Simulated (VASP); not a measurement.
# HoSe (Fm-3m) in VASP: further runs

Runs on HoSe. Level: PBEsol+U. Tasks: single point.

Everything below comes from runs of VASP 6.6.1. Logs are shortened: lines on timing, memory, paths and dates and some standing lists are left out, and cuts for length are marked.

**1. The cell of the first run**

It takes space group Fm-3m (No. 225, cubic). Conventional cell: a = 5.680 Å, b = 5.680 Å, c = 5.680 Å, α = 90.00°, β = 90.00°, γ = 90.00°. Within 3.7 Å of Ho (site symmetry m-3m) lie 6 Se at 2.84 Å. Within 3.7 Å of Se (site symmetry m-3m) lie 6 Ho at 2.84 Å.

**2. Single point, PBEsol+U, collinear spin**

File INCAR:

```
  ALGO = Normal
  EDIFF = 1E-6
  ENCUT = 600
  GGA = PS
  GGA_COMPAT = False
  ISIF = 2
  ISMEAR = 0
  ISPIN = 2
  LASPH = True
  LCHARG = False
  LDAU = True
  LDAUJ = 0 0
  LDAUL = 3 -1
  LDAUPRINT = 1
  LDAUTYPE = 2
  LDAUU = 8 0
  LMAXMIX = 6
  LORBIT = 11
  LREAL = False
  LWAVE = False
  MAGMOM = 4.22 -0.06
  NBANDS = 24
  NELM = 200
  NUPDOWN = 3.6
  PREC = Accurate
  SIGMA = 0.05
```

File KPOINTS:

```
k-points
0
Gamma
  6 6 6
```

File POSCAR:

```
HoSe
1.0
    0.0000000000      2.8399998300      2.8399998300
    2.8399998300      0.0000000000      2.8399998300
    2.8399998300      2.8399998300      0.0000000000
Ho Se
1 1
Direct
    0.5000000000      0.5000000000      0.5000000000
    0.0000000000      0.0000000000      0.0000000000
```

Potentials or basis: VASP PAW PBE potentials, release 64 (Ho, Se).

Started as:

```console
$ cat potpaw_PBE.64/Ho/POTCAR potpaw_PBE.64/Se/POTCAR > POTCAR
$ mpirun -np 1 vasp_std > vasp.out
```

OUTCAR:

```text
EDIFF = 1E-6
   ENCUT = 600
   GGA = PS
   ISIF = 2
   ISMEAR = 0
   ISPIN = 2
   LASPH = True
   LORBIT = 11
   LREAL = False
   NELM = 200
   NUPDOWN = 3.6
   PREC = Accurate

 ion  position               nearest neighbor table
   1  0.500  0.500  0.500-   2 2.84   2 2.84   2 2.84   2 2.84   2 2.84   2 2.84
   2  0.000  0.000  0.000-   1 2.84   1 2.84   1 2.84   1 2.84   1 2.84   1 2.84

  LATTYP: Found a face centered cubic cell.
 ALAT       =     5.6799996600

  Lattice vectors:

 A1 = (   0.0000000000,   2.8399998300,   2.8399998300)
 A2 = (   2.8399998300,   0.0000000000,   2.8399998300)
 A3 = (   2.8399998300,   2.8399998300,   0.0000000000)

Analysis of symmetry for initial positions (statically):
=====================================================================
 Subroutine PRICEL returns:
 Original cell was already a primitive cell.

 Routine SETGRP: Setting up the symmetry group for a
 face centered cubic supercell.

 Subroutine GETGRP returns: Found 48 space group operations
 (whereof 48 operations were pure point group operations)
 out of a pool of 48 trial point group operations.

The static configuration has the point symmetry O_h .

Analysis of symmetry for dynamics (positions and initial velocities):
=====================================================================
 Subroutine PRICEL returns:
 Original cell was already a primitive cell.

 Routine SETGRP: Setting up the symmetry group for a
 face centered cubic supercell.

 Subroutine GETGRP returns: Found 48 space group operations
 (whereof 48 operations were pure point group operations)
 out of a pool of 48 trial point group operations.

The dynamic configuration has the point symmetry O_h .

Analysis of structural, dynamic, and magnetic symmetry:
=====================================================================
 Subroutine PRICEL returns:
 Original cell was already a primitive cell.

 Routine SETGRP: Setting up the symmetry group for a
 face centered cubic supercell.
[... 174 lines left out ...]
  o =  0.9943  v =  0.0000  1.0000 -0.0000  0.0000  0.0000  0.0000 -0.0000  0.0000  0.0000  0.0000  0.0000  0.0000  0.0000  0.0000      0.0000  0.0000  0.0000  0.0000  0.0000  0.0000  0.0000  0.0000  0.0000  0.0000  0.0000  0.0000  0.0000  0.0000
  o =  0.9962  v =  0.7906 -0.0000  0.6124 -0.0000 -0.0000  0.0000  0.0000  0.0000  0.0000  0.0000  0.0000  0.0000  0.0000  0.0000      0.0000  0.0000  0.0000  0.0000  0.0000  0.0000  0.0000  0.0000  0.0000  0.0000  0.0000  0.0000  0.0000  0.0000
  o =  0.9962  v =  0.0000 -0.0000 -0.0000 -0.0019  0.6124 -0.0000 -0.7906  0.0000  0.0000  0.0000  0.0000  0.0000  0.0000  0.0000      0.0000  0.0000  0.0000  0.0000  0.0000  0.0000  0.0000  0.0000  0.0000  0.0000  0.0000  0.0000  0.0000  0.0000
  o =  0.9962  v = -0.0000  0.0000 -0.0000 -1.0000 -0.0012  0.0000  0.0015  0.0000  0.0000  0.0000  0.0000  0.0000  0.0000  0.0000      0.0000  0.0000  0.0000  0.0000  0.0000  0.0000  0.0000  0.0000  0.0000  0.0000  0.0000  0.0000  0.0000  0.0000

 number of electron      26.9999997 magnetization       3.6000357

 Free energy of the ion-electron system (eV)
  ---------------------------------------------------
  ext. energy  EPLUGINS =         0.00000000
  ---------------------------------------------------
  free energy    TOTEN  =       -13.02890070 eV

  energy without entropy =      -13.02599594  energy(sigma->0) =      -13.02744832

 E-fermi :   5.9819     XC(G=0): -10.9078

 val. band max:        5.9421842517   @ k =  -0.3333   0.3333   0.0000
 cond. band min:       5.2491200288   @ k =  -0.3333   0.5000   0.1667
 fundamental gap:     -0.6930642230
 Fermi energy:         5.2124810272

 spin component 1

 k-point     1 :       0.0000    0.0000    0.0000
  band No.  band energies     occupation
      1     -44.8535      1.00000
      2     -19.5201      1.00000
      3     -19.5201      1.00000
      4     -19.5201      1.00000
      5      -9.6954      1.00000
      6      -4.7212      1.00000
[... 421 lines left out ...]
     23      14.8740      0.00000
     24      15.4621      0.00000
 Fermi energy:         5.9819065815

 spin component 2

 k-point     1 :       0.0000    0.0000    0.0000
  band No.  band energies     occupation
      1     -43.1509      1.00000
      2     -18.3589      1.00000
      3     -18.3589      1.00000
      4     -18.3589      1.00000
      5      -9.7530      1.00000
      6      -1.5393      1.00000
[... 421 lines left out ...]
     23      15.1371      0.00000
     24      15.6083      0.00000

------------------------ aborting loop because EDIFF is reached ----------------------------------------

  FORCE on cell =-STRESS in cart. coord.  units (eV):
  Direction    XX          YY          ZZ          XY          YZ          ZX
  --------------------------------------------------------------------------------------
  -------------------------------------------------------------------------------------
  Total       -0.1238894     -0.1238894     -0.1238894     -0.0000000     -0.0000000     -0.0000000
  in kB       -4.3327128     -4.3327128     -4.3327128     -0.0000000     -0.0000000     -0.0000000
  external PRESSURE =      -4.3327128 kB  Pullay stress =       0.0000000 kB

 VOLUME and BASIS-vectors are now :
 -----------------------------------------------------------------------------
  energy-cutoff  :      600.00
  volume of cell :       45.81
      direct lattice vectors                 reciprocal lattice vectors
     0.000000000  2.839999830  2.839999830    -0.176056349  0.176056349  0.176056349
     2.839999830  0.000000000  2.839999830     0.176056349 -0.176056349  0.176056349
     2.839999830  2.839999830  0.000000000     0.176056349  0.176056349 -0.176056349

 POSITION                                       TOTAL-FORCE (eV/Angst)
 -----------------------------------------------------------------------------------
      2.84000      2.84000      2.84000         0.000000      0.000000      0.000000
      0.00000      0.00000      0.00000        -0.000000     -0.000000     -0.000000
 -----------------------------------------------------------------------------------
    total drift:                               -0.000000     -0.000000      0.000000

  FREE ENERGIE OF THE ION-ELECTRON SYSTEM (eV)
  ---------------------------------------------------
  free  energy   TOTEN  =       -13.0289006968 eV

  energy  without entropy=      -13.0259959377  energy(sigma->0) =      -13.02744832

 total charge

# of ion       s       p       d       f       tot
--------------------------------------------------
    1        2.054   5.724   0.626  10.013  18.416
    2        1.430   2.480   0.049   0.000   3.959
--------------------------------------------------
tot          3.484   8.204   0.674  10.013  22.375

 magnetization (x)

# of ion       s       p       d       f       tot
--------------------------------------------------
    1       -0.000  -0.032  -0.069   3.907   3.806
    2       -0.003  -0.028  -0.013   0.000  -0.045
--------------------------------------------------
tot         -0.004  -0.060  -0.082   3.907   3.761
```

It took 73 s on 1 thread of Intel Xeon 8481C, shared host; peak memory 0.23 GiB.

What came out:

```
Free energy                                           : -13.0289 eV
Pressure                                              : -0.4 GPa
Net moment                                            : 3.60 μB per cell
Site moments                                          : Ho +3.81; Se -0.04 μB
Valence electrons inside the program's atomic spheres : Ho 18.42; Se 3.96
```

Eigenvalues of the final occupation matrices:
```
    site  spin  trace                         eigenvalues
site 1 f     1   6.96  0.99 0.99 0.99 0.99 1.00 1.00 1.00
site 1 f     2   3.06  0.01 0.02 0.02 0.02 0.99 0.99 0.99
```

Caveat: the magnetic or orbital state may not be the lowest; the PAW data sets were made with another functional, which shifts forces and pressure a little; spin-orbit coupling is left out, which moves the levels of the heavy elements; the total moment is fixed, so each spin has its own Fermi level and the state may be an excited one.

**3. Single point, PBEsol+U, collinear spin**

File INCAR:

```
SYSTEM = HoSe
PREC = Accurate ; ENCUT = 600
EDIFF = 1E-6 ; ISMEAR = 0
SIGMA = 0.05 ; LREAL = .False.
LASPH = .True. ; NELM = 200
ALGO = Normal ; ISIF = 2
LWAVE = .False. ; LCHARG = .False.
ISPIN = 2 ; MAGMOM = 3.97 -0.09
LORBIT = 11 ; NUPDOWN = 3.0
LMAXMIX = 6 ; LDAU = .True.
LDAUTYPE = 2 ; LDAUL = 3 -1
LDAUU = 8 0 ; LDAUJ = 0 0
LDAUPRINT = 1 ; GGA = PS
NBANDS = 24 ; GGA_COMPAT = .False.
```

File KPOINTS:

```
regular mesh
0
Gamma
  6 6 6
  0 0 0
```

POSCAR is that of step 2.

Potentials or basis: VASP PAW PBE potentials, release 64 (Ho, Se).

Started as:

```console
$ cat potpaw_PBE.64/Ho/POTCAR potpaw_PBE.64/Se/POTCAR > POTCAR
$ mpirun -np 1 vasp_std > vasp.out
```

OUTCAR:

```text
SYSTEM = HoSe
   PREC = Accurate
   ENCUT = 600
   EDIFF = 1E-6
   ISMEAR = 0
   LREAL = .False.
   LASPH = .True.
   NELM = 200
   ISIF = 2
   ISPIN = 2
   LORBIT = 11
   NUPDOWN = 3.0
   GGA = PS

 ion  position               nearest neighbor table
   1  0.500  0.500  0.500-   2 2.84   2 2.84   2 2.84   2 2.84   2 2.84   2 2.84
   2  0.000  0.000  0.000-   1 2.84   1 2.84   1 2.84   1 2.84   1 2.84   1 2.84

  LATTYP: Found a face centered cubic cell.
 ALAT       =     5.6799996600

  Lattice vectors:

 A1 = (   0.0000000000,   2.8399998300,   2.8399998300)
 A2 = (   2.8399998300,   0.0000000000,   2.8399998300)
 A3 = (   2.8399998300,   2.8399998300,   0.0000000000)

Analysis of symmetry for initial positions (statically):
=====================================================================
 Subroutine PRICEL returns:
[... 668 lines left out ...]
      2     -18.3176      1.00000
      3     -18.3176      1.00000
      4     -18.3176      1.00000
      5      -9.7824      1.00000
      6      -1.3097      1.00000
[... 421 lines left out ...]
     23      15.0037      0.00000
     24      15.5011      0.00000

------------------------ aborting loop because EDIFF is reached ----------------------------------------

  FORCE on cell =-STRESS in cart. coord.  units (eV):
  Direction    XX          YY          ZZ          XY          YZ          ZX
  --------------------------------------------------------------------------------------
  -------------------------------------------------------------------------------------
  Total        0.4821832      0.4821832      0.4821832     -0.0000000     -0.0000000      0.0000000
  in kB       16.8631126     16.8631126     16.8631126     -0.0000000     -0.0000000      0.0000000
  external PRESSURE =      16.8631126 kB  Pullay stress =       0.0000000 kB

 VOLUME and BASIS-vectors are now :
 -----------------------------------------------------------------------------
  energy-cutoff  :      600.00
  volume of cell :       45.81
      direct lattice vectors                 reciprocal lattice vectors
     0.000000000  2.839999830  2.839999830    -0.176056349  0.176056349  0.176056349
     2.839999830  0.000000000  2.839999830     0.176056349 -0.176056349  0.176056349
     2.839999830  2.839999830  0.000000000     0.176056349  0.176056349 -0.176056349

 POSITION                                       TOTAL-FORCE (eV/Angst)
 -----------------------------------------------------------------------------------
      2.84000      2.84000      2.84000        -0.000000      0.000000     -0.000000
      0.00000      0.00000      0.00000         0.000000     -0.000000      0.000000
 -----------------------------------------------------------------------------------
    total drift:                               -0.000000     -0.000000      0.000000

  FREE ENERGIE OF THE ION-ELECTRON SYSTEM (eV)
  ---------------------------------------------------
  free  energy   TOTEN  =       -12.6219296651 eV

  energy  without entropy=      -12.6188271429  energy(sigma->0) =      -12.62037840

 total charge

# of ion       s       p       d       f       tot
--------------------------------------------------
    1        2.054   5.728   0.613  10.044  18.439
    2        1.433   2.486   0.047   0.000   3.965
--------------------------------------------------
tot          3.487   8.214   0.660  10.044  22.405

 magnetization (x)

# of ion       s       p       d       f       tot
--------------------------------------------------
    1       -0.004  -0.034  -0.243   3.872   3.590
    2       -0.004  -0.018  -0.036   0.000  -0.058
--------------------------------------------------
tot         -0.009  -0.052  -0.278   3.872   3.533
```

Wall time 1.8 min (1 thread of Intel Xeon 8481C, shared host); peak memory 0.24 GiB.

What came out:

| Quantity | Value |
| --- | --- |
| Free energy | -12.6219 eV |
| Pressure | 1.7 GPa |
| Net moment | 3.00 μB per cell |
| Site moments | Ho +3.59; Se -0.06 μB |
| Valence electrons inside the program's atomic spheres | Ho 18.44; Se 3.96 |

Eigenvalues of the final occupation matrices:
```csv
site,spin,trace,eigenvalues
site 1 f,1,6.96,0.99 0.99 0.99 0.99 1.00 1.00 1.00
site 1 f,2,3.09,0.01 0.04 0.04 0.04 0.99 0.99 0.99
```

Caveat: the magnetic or orbital state may not be the lowest; the PAW data sets were made with another functional, which shifts forces and pressure a little; spin-orbit coupling is left out, which moves the levels of the heavy elements; the total moment is fixed, so each spin has its own Fermi level and the state may be an excited one.
